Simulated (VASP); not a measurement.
# Li24H3N in VASP: further runs

The runs below take Li24H3N through single point, with PBEsol.

All numbers are computed with VASP 6.6.1; they aren't measurements. Logs are shortened: lines on timing, memory, paths and dates and some standing lists are left out, and cuts for length are marked.

## 1. The cell of the first run

The cell holds a slab with vacuum, 28 atoms: a = 6.980 Å, b = 9.067 Å, c = 20.403 Å, α = 90.00°, β = 90.00°, γ = 54.74°.

## 2. Single point, PBEsol

The input, INCAR:

```
ALGO     = Normal         # electronic algorithm
EDIFF    = 1E-6           # SCF threshold, eV
ENCUT    = 520            # plane-wave cutoff, eV
GGA      = PS             # functional
ISIF     = 2              # what is computed and relaxed
ISMEAR   = -1             # smearing method
LASPH    = T              # aspherical terms in the spheres
LCHARG   = T              # write CHGCAR
LELF     = T              # ELF
LREAL    = Auto         
LVHAR    = T            
LWAVE    = F              # write WAVECAR
NBANDS   = 60             # bands
NELM     = 100            # most SCF steps
PREC     = Accurate       # precision mode
SIGMA    = 0.15           # smearing width, eV
```

The input, KPOINTS:

```
k-points
0
Gamma
  3 2 1
```

The input, POSCAR:

```
Li24H3N
1.0
    6.9800000000      0.0000000000      0.0000000000
    5.2350000000      7.4034080000      0.0000000000
    0.0000000000      0.0000000000     20.4034080000
Li N H
24 1 3
Direct
   -0.2500000000      0.3333333000      0.0490114000
    0.2500000000      0.3333333000      0.0490114000
   -0.2500000000      0.6666667000      0.0490114000
    0.2500000000      0.6666667000      0.0490114000
   -0.2500000000      1.0000000000      0.0490114000
    0.2500000000      1.0000000000      0.0490114000
    0.0026854645     -0.0013817540      0.1619288008
    0.4972777301      0.0009719424      0.1625524811
   -0.0000992026      0.3333508022      0.1624301915
    0.4996567022      0.3335122542      0.1672299227
   -0.0032265301      0.6680855753      0.1617403696
    0.5027886590      0.6658754127      0.1626106188
   -0.2324071733      0.3354978739      0.2831166587
    0.2314343115      0.3316213452      0.2832927163
   -0.2511152692      0.6736314309      0.2772752002
    0.2506701566      0.6605945794      0.2763868985
   -0.2521182204      1.0067898947      0.2765829140
    0.2510825523      0.9935480780      0.2772090074
   -0.0020420066     -0.0010948983      0.3906035361
    0.5038486017     -0.0024087423      0.3895716243
   -0.0013874724      0.3345431695      0.4157961273
    0.4997543663      0.3336311825      0.3899312064
    0.0015006473      0.6691746357      0.3907184999
    0.4941164666      0.6698715608      0.3890606659
   -0.0054326164      0.3371203132      0.5151211163
   -0.1729080370      0.4187317751      0.5334218164
    0.0671461486      0.2104741429      0.5342142336
    0.0873204126      0.3830218114      0.5341868387
```

Potentials or basis: VASP PAW PBE potentials, release 64 (Li_sv, N, H).

The run is started by

```console
$ cat potpaw_PBE.64/Li_sv/POTCAR potpaw_PBE.64/N/POTCAR potpaw_PBE.64/H/POTCAR > POTCAR
$ mpirun -np 1 vasp_std > vasp.out
```

OUTCAR:

```text
EDIFF = 1E-6
   ENCUT = 520
   GGA = PS
   ISIF = 2
   ISMEAR = -1
   LASPH = T
   LREAL = Auto
   NELM = 100
   PREC = Accurate

 ion  position               nearest neighbor table
   1  0.750  0.333  0.049-
   2  0.250  0.333  0.049-
   3  0.750  0.667  0.049-
   4  0.250  0.667  0.049-
   5  0.750  0.000  0.049-
   6  0.250  0.000  0.049-
[... 12 lines left out ...]
  19  0.998  0.999  0.391-
  20  0.504  0.998  0.390-
  21  0.999  0.335  0.416-  25 2.03
  22  0.500  0.334  0.390-
  23  0.002  0.669  0.391-
  24  0.494  0.670  0.389-
  25  0.995  0.337  0.515-  26 1.03  28 1.03  27 1.03  21 2.03
  26  0.827  0.419  0.533-  25 1.03
  27  0.067  0.210  0.534-  25 1.03
  28  0.087  0.383  0.534-  25 1.03

  LATTYP: Found a simple monoclinic cell.
 ALAT       =     6.9800000000
 B/A-ratio  =     2.9231243553
 C/A-ratio  =     1.0897247360
 COS(beta)  =    -0.2294157338

  Lattice vectors:

 A1 = (   6.9800000000,   0.0000000000,   0.0000000000)
 A2 = (   0.0000000000,   0.0000000000, -20.4034080000)
 A3 = (  -1.7450000000,   7.4034080000,   0.0000000000)

Analysis of symmetry for initial positions (statically):
=====================================================================
 Subroutine PRICEL returns:
 Original cell was already a primitive cell.

 Routine SETGRP: Setting up the symmetry group for a
 simple monoclinic supercell.

 Subroutine GETGRP returns: Found  1 space group operations
 (whereof  1 operations were pure point group operations)
 out of a pool of  4 trial point group operations.

The static configuration has the point symmetry C_1 .

Analysis of symmetry for dynamics (positions and initial velocities):
=====================================================================
 Subroutine PRICEL returns:
 Original cell was already a primitive cell.

 Routine SETGRP: Setting up the symmetry group for a
 simple monoclinic supercell.

 Subroutine GETGRP returns: Found  1 space group operations
 (whereof  1 operations were pure point group operations)
 out of a pool of  4 trial point group operations.

The dynamic configuration has the point symmetry C_1 .

 Subroutine INISYM returns: Found  1 space group operations
 (whereof  1 operations are pure point group operations),
 and found     1 'primitive' translations

----------------------------------------------------------------------------------------

                                     Primitive cell

  volume of cell :    1054.3622

  direct lattice vectors                    reciprocal lattice vectors
     6.980000000  0.000000000  0.000000000     0.143266476 -0.101304696  0.000000000
     5.235000000  7.403408000  0.000000000     0.000000000  0.135072929  0.000000000
     0.000000000  0.000000000 20.403408000     0.000000000  0.000000000  0.049011420

  length of vectors
     6.980000000  9.067285978 20.403408000     0.175464881  0.135072929  0.049011420

  position of ions in fractional coordinates (direct lattice)
     0.750000000  0.333333300  0.049011400
     0.250000000  0.333333300  0.049011400
     0.750000000  0.666666700  0.049011400
     0.250000000  0.666666700  0.049011400
     0.750000000  0.000000000  0.049011400
     0.250000000  0.000000000  0.049011400
[... 20 lines left out ...]
     0.067146149  0.210474143  0.534214234
     0.087320413  0.383021811  0.534186839

  ion indices of the primitive-cell ions
   primitive index   ion index
                 1           1
                 2           2
                 3           3
                 4           4
                 5           5
                 6           6
[... 20 lines left out ...]
                27          27
                28          28

----------------------------------------------------------------------------------------

 KPOINTS: k-points

Automatic generation of k-mesh.
 Grid dimensions read from file:
 generate k-points for:    3    2    1

 Generating k-lattice:

  Cartesian coordinates                     Fractional coordinates (reciprocal lattice)
     0.047755492 -0.033768232  0.000000000     0.333333333 -0.000000000  0.000000000
     0.000000000  0.067536464  0.000000000     0.000000000  0.500000000  0.000000000
     0.000000000  0.000000000  0.049011420     0.000000000  0.000000000  1.000000000

  Length of vectors
     0.058488294  0.067536464  0.049011420

  Shift w.r.t. Gamma in fractional coordinates (k-lattice)
     0.000000000  0.000000000  0.000000000

 -----------------------------------------------------------------------------
|                                                                             |
|           W    W    AA    RRRRR   N    N  II  N    N   GGGG   !!!           |
|           W    W   A  A   R    R  NN   N  II  NN   N  G    G  !!!           |
|           W    W  A    A  R    R  N N  N  II  N N  N  G       !!!           |
|           W WW W  AAAAAA  RRRRR   N  N N  II  N  N N  G  GGG   !            |
|           WW  WW  A    A  R   R   N   NN  II  N   NN  G    G                |
|           W    W  A    A  R    R  N    N  II  N    N   GGGG   !!!           |
|                                                                             |
|     Your reciprocal lattice and k-lattice belong to different lattice       |
|     classes:                                                                |
|                                                                             |
|        The reciprocal lattice is simple monoclinic,                         |
|        whereas your k-lattice is base centered orthorhombic.                |
|                                                                             |
|     Results are often still useful ...                                      |
|                                                                             |
 -----------------------------------------------------------------------------

 Subroutine IBZKPT returns following result:
 ===========================================

 Found      4 irreducible k-points:

 Following reciprocal coordinates:
            Coordinates               Weight
  0.000000  0.000000  0.000000      1.000000
  0.333333  0.000000  0.000000      2.000000
  0.000000  0.500000  0.000000      1.000000
  0.333333  0.500000  0.000000      2.000000
   k-points           NKPTS =      4   k-points in BZ     NKDIM =      4   number of bands    NBANDS=     60
   number of dos      NEDOS =    301   number of ions     NIONS =     28
   total plane-waves  NPLWV = 604800
   dimension x,y,z NGX =    54 NGY =   70 NGZ =  160
   dimension x,y,z NGXF=   108 NGYF=  140 NGZF=  320
   ions per type =              24   1   3
   NGX,Y,Z   is equivalent  to a cutoff of  12.86, 12.83, 13.04 a.u.
   NGXF,Y,Z  is equivalent  to a cutoff of  25.72, 25.67, 26.07 a.u.
 SYSTEM =  unknown system
   PREC   = accura    normal or accurate (medium, high low for compatibility)
   ISTART =      0    job   : 0-new  1-cont  2-samecut
   ICHARG =      2    charge: 1-file 2-atom 10-const
   ISPIN  =      1    spin polarized calculation?
   LNONCOLLINEAR =      F non collinear calculations
   LSORBIT =      F    spin-orbit coupling
   LASPH  =      T    aspherical Exc in radial PAW
   ENCUT  =  520.0 eV  38.22 Ry    6.18 a.u.  12.98 16.86 37.94*2*pi/ulx,y,z
   NELM   =    100;   NELMIN=  2; NELMDL= -5     # of ELM steps
   EDIFF  = 0.1E-05   stopping-criterion for ELM
   LREAL  =      T    real-space projection
   EDIFFG = 0.1E-04   stopping-criterion for IOM
   NSW    =      0    number of steps for IOM
   IBRION =     -1    ionic relax: 0-MD 1-quasi-New 2-CG
   NFREE  =      0    steps in history (QN), initial steepest desc. (CG)
   ISIF   =      2    stress and relaxation
   ISYM   =      2    0-nonsym 1-usesym 2-fastsym
   POTIM  = 0.5000    time-step for ionic-motion
   TEBEG  =    0.0;   TEEND  =   0.0 temperature during run
   PSTRESS=    0.0 pullay stress
   NELECT =      80.0000    total number of electrons
   NUPDOWN=      -1.0000    fix difference up-down
   EMIN   =  10.00;   EMAX   =-10.00  energy-range for DOS
   EFERMI =   0.00;   METHOD = LEGACY
   ISMEAR =    -1;   SIGMA  =   0.15  broadening in eV -4-tet -1-fermi 0-gaus
   EFERMI_NEDOS =   21; number of points for ismear=-14 and -15
   IALGO  =     38    algorithm
   IMIX   =      4    mixing-type and parameters
     AMIX     =   0.40;   BMIX     =  1.00
     AMIX_MAG =   1.60;   BMIX_MAG =  1.00
  volume/ion in A,a.u.               =      37.66       254.11
  Fermi-wavevector in a.u.,A,eV,Ry     =   0.693066  1.309706  6.535438  0.480341
  Thomas-Fermi vector in A             =   1.775176
   LORBIT       =      0    0 simple, 1 ext, 2 COOP (PROOUT), +10 PAW based schemes
   GGA     = PS    functional components
   LHFCALC =     F    Hartree Fock is set to
   AEXX    =    0.0000 exact exchange contribution
   IVDW    =     0    specifies the selected vdW correction
   LEPSILON=     F    determine dielectric tensor
   LRPA    =     F    only Hartree local field effects (RPA)
 non-spin polarized calculation
  energy-cutoff  :      520.00
  volume of cell :     1054.36
 maximum number of plane-waves:     28415
 NGX is ok and might be reduce to    54
   NGX = 25   NGY = 33   NGZ = 75

 number of electron      80.0000006 magnetization

 Free energy of the ion-electron system (eV)
  ---------------------------------------------------
  ext. energy  EPLUGINS =         0.00000000
  ---------------------------------------------------
  free energy    TOTEN  =       -64.44990215 eV

  energy without entropy =      -63.32689845  energy(sigma->0) =      -63.88840030

 E-fermi :  -1.0220     XC(G=0):  -4.3065

 val. band max:       -1.1434580357   @ k =   0.3333   0.0000   0.0000
 cond. band min:      -1.0203355625   @ k =   0.3333   0.5000   0.0000
 fundamental gap:      0.1231224732
 Fermi energy:        -1.0220248097

 k-point     1 :       0.0000    0.0000    0.0000
  band No.  band energies     occupation
      1     -47.4063      2.00000
      2     -47.4026      2.00000
      3     -47.3952      2.00000
      4     -47.3929      2.00000
      5     -47.3915      2.00000
      6     -47.3857      2.00000
[... 44 lines left out ...]
     51       0.6020      0.00004
     52       0.9032      0.00001
[... 163 lines left out ...]
     51       0.2285      0.00048
     52       0.6733      0.00002
 [bands above 52 left out]

------------------------ aborting loop because EDIFF is reached ----------------------------------------

  FORCE on cell =-STRESS in cart. coord.  units (eV):
  Direction    XX          YY          ZZ          XY          YZ          ZX
  --------------------------------------------------------------------------------------
  -------------------------------------------------------------------------------------
  Total       -0.5548464     -0.8125798     -0.2643310     -0.0037565     -0.0027337      0.0151680
  in kB       -0.8431280     -1.2347720     -0.4016695     -0.0057083     -0.0041541      0.0230488
  external PRESSURE =      -0.8265232 kB  Pullay stress =       0.0000000 kB

 VOLUME and BASIS-vectors are now :
 -----------------------------------------------------------------------------
  energy-cutoff  :      520.00
  volume of cell :     1054.36
      direct lattice vectors                 reciprocal lattice vectors
     6.980000000  0.000000000  0.000000000     0.143266476 -0.101304696  0.000000000
     5.235000000  7.403408000  0.000000000     0.000000000  0.135072929  0.000000000
     0.000000000  0.000000000 20.403408000     0.000000000  0.000000000  0.049011420

 POSITION                                       TOTAL-FORCE (eV/Angst)
 -----------------------------------------------------------------------------------
      6.98000      2.46780      1.00000        -0.014629     -0.006204      0.017447
      3.49000      2.46780      1.00000         0.016342      0.003733      0.015283
      8.72500      4.93561      1.00000        -0.004362      0.002806     -0.028538
      5.23500      4.93561      1.00000         0.001846      0.006905     -0.000413
      5.23500      0.00000      1.00000        -0.002880     -0.005629     -0.001003
      1.74500      0.00000      1.00000         0.001815     -0.001601     -0.025858
[... 20 lines left out ...]
      1.57051      1.55823     10.89979         0.001779     -0.003528     -0.013960
      2.61462      2.83567     10.89923         0.004033      0.001409     -0.013075
 -----------------------------------------------------------------------------------
    total drift:                                0.002884     -0.000255      0.002504

  FREE ENERGIE OF THE ION-ELECTRON SYSTEM (eV)
  ---------------------------------------------------
  free  energy   TOTEN  =       -64.4499021537 eV

  energy  without entropy=      -63.3268984451  energy(sigma->0) =      -63.88840030
```

Wall time 14 min (1 thread of Intel Xeon Platinum 8259CL at 2.50GHz (Skylake/Cascade Lake), shared host); peak memory 1.1 GiB.

What came out:

```
Free energy            : -64.4499 eV
Largest force          : 0.050 eV/Å
Band gap on the k mesh : zero (bands 40 and 41 overlap by 0.02 eV)
```

Forces in eV/Å, atoms in the order of the input:
```
Li  -0.015 -0.006  0.017
Li   0.016  0.004  0.015
Li  -0.004  0.003 -0.029
Li   0.002  0.007  0.000
Li  -0.003 -0.006 -0.001
Li   0.002 -0.002 -0.026
Li  -0.002  0.006 -0.002
Li   0.002  0.002 -0.003
Li   0.001  0.000 -0.014
Li   0.000 -0.001 -0.005
Li   0.003 -0.005 -0.001
Li  -0.001 -0.001 -0.001
Li   0.003  0.001  0.012
Li  -0.002  0.000  0.011
Li   0.003 -0.004  0.004
Li  -0.003  0.003 -0.006
Li   0.003 -0.002 -0.002
Li  -0.004  0.002  0.007
Li   0.003 -0.008  0.003
Li  -0.003  0.002  0.003
Li   0.000  0.001 -0.007
Li  -0.003  0.003  0.005
Li  -0.001  0.005  0.006
Li   0.001 -0.001  0.004
N    0.003 -0.009  0.049
H   -0.007  0.007 -0.012
H    0.002 -0.004 -0.014
H    0.004  0.001 -0.013
```

Caveat: the k points lie up to 0.37 Å⁻¹ apart; the cutoff is under 1.25 times the usual one of these potentials, so pressure, stress and relaxed cells hold a basis-set (Pulay) error; there is no dipole correction, which matters where the two faces differ; the PAW data sets were made with another functional, which shifts forces and pressure a little.

## 3. Single point, PBEsol

The input, INCAR:

```
PREC = Accurate
ENCUT = 520
EDIFF = 1E-6
ISMEAR = -1
SIGMA = 0.15
LREAL = Auto
LASPH = T
NELM = 60
ALGO = Normal
ISIF = 2
LWAVE = F
LCHARG = T
GGA = PS
LELF = T
LVHAR = T
NBANDS = 60
```

The input, KPOINTS:

```
regular mesh
0
Gamma
  3 2 1
```

The input, POSCAR:

```
Li24H3N
1.0
    6.9800000000      0.0000000000      0.0000000000
    5.2350000000      7.4034080000      0.0000000000
    0.0000000000      0.0000000000     20.4034080000
Li N H
24 1 3
Direct
   -0.2500000000      0.3333333300      0.0490114200
    0.2500000000      0.3333333300      0.0490114200
   -0.2500000000      0.6666666700      0.0490114200
    0.2500000000      0.6666666700      0.0490114200
   -0.2500000000      1.0000000000      0.0490114200
    0.2500000000      1.0000000000      0.0490114200
    0.0123604311     -0.0059546168      0.1687269643
    0.5005974460     -0.0064143801      0.1648713616
   -0.0064813699      0.3275774412      0.1624429658
    0.5132346745      0.3273318995      0.1603145843
    0.0036481537      0.6623462035      0.1579966158
    0.5030195867      0.6625878855      0.1599249881
   -0.2625920686      0.3383757875      0.2865928059
    0.2522145505      0.3327445307      0.2687049362
   -0.2359344626      0.6496359415      0.2703001907
    0.2544793017      0.6585130077      0.2709759203
   -0.2516067847      0.9948135603      0.2794617093
    0.2748484039      0.9897635285      0.2934897814
   -0.0054208509      0.0129538881      0.3905178084
    0.4827470277      0.0325461056      0.4085737015
    0.0157867814      0.3526941234      0.3992458430
    0.4558936062      0.3264701959      0.3987296885
   -0.0195120139      0.6912424419      0.3783805323
    0.4745417804      0.7027590102      0.3857508934
    0.2885240430      0.2644036576      0.4568741853
    0.2887952610     -0.0415838143      0.3885018995
    0.2539862275      0.1961587569      0.4897977747
    0.2940162425      0.3511015075      0.4882109311
```

Potentials or basis: VASP PAW PBE potentials, release 64 (Li_sv, N, H).

The run is started by

```console
$ cat potpaw_PBE.64/Li_sv/POTCAR potpaw_PBE.64/N/POTCAR potpaw_PBE.64/H/POTCAR > POTCAR
$ mpirun -np 1 vasp_std > vasp.out
```

Wall time 16 min (1 thread of Intel Xeon Platinum 8259CL at 2.50GHz (Skylake/Cascade Lake), shared host); peak memory 1.1 GiB.

It converged, with:

* Free energy: -65.4179 eV
* Largest force: 0.095 eV/Å
* Band gap on the k mesh: zero (bands 40 and 41 overlap by 0.06 eV)

Forces on the atoms (eV/Å):
```
Li   0.011  0.014 -0.067
Li  -0.018  0.007  0.027
Li  -0.015 -0.013 -0.047
Li   0.013 -0.008 -0.057
Li   0.021 -0.007  0.093
Li  -0.011  0.006  0.025
Li   0.000 -0.001 -0.001
Li   0.000  0.000 -0.003
Li   0.000  0.001  0.001
Li   0.001 -0.001  0.001
Li  -0.002  0.000  0.001
Li   0.000  0.002  0.002
Li   0.000  0.002 -0.001
Li   0.002  0.002  0.000
Li  -0.003  0.002 -0.002
Li  -0.001 -0.001 -0.001
Li   0.004  0.001  0.004
Li   0.003  0.000  0.000
Li  -0.013  0.009  0.009
Li  -0.001 -0.024 -0.014
Li  -0.013  0.008 -0.011
Li   0.017  0.004 -0.008
Li   0.000  0.000  0.003
Li   0.006 -0.010  0.004
N   -0.001  0.003  0.009
H    0.001  0.000 -0.002
H   -0.014 -0.025  0.019
H    0.015  0.030  0.014
```

Levels at points of the mesh, in eV from the Fermi level:
```
           k point  band 36  band 37  band 38  band 39  band 40  band 41  band 42  band 43
(0.00, 0.00, 0.00)    -0.84    -0.57    -0.47    -0.35    -0.21    -0.04     0.01     0.04
(0.00, 0.50, 0.00)    -0.87    -0.62    -0.36    -0.04     0.02     0.07     0.26     0.31
```

Caveat: the k points lie up to 0.37 Å⁻¹ apart; the cutoff is under 1.25 times the usual one of these potentials, so pressure, stress and relaxed cells hold a basis-set (Pulay) error; there is no dipole correction, which matters where the two faces differ; the PAW data sets were made with another functional, which shifts forces and pressure a little.

The gap in the log of VASP goes by the Fermi energy; the results here count the filled bands.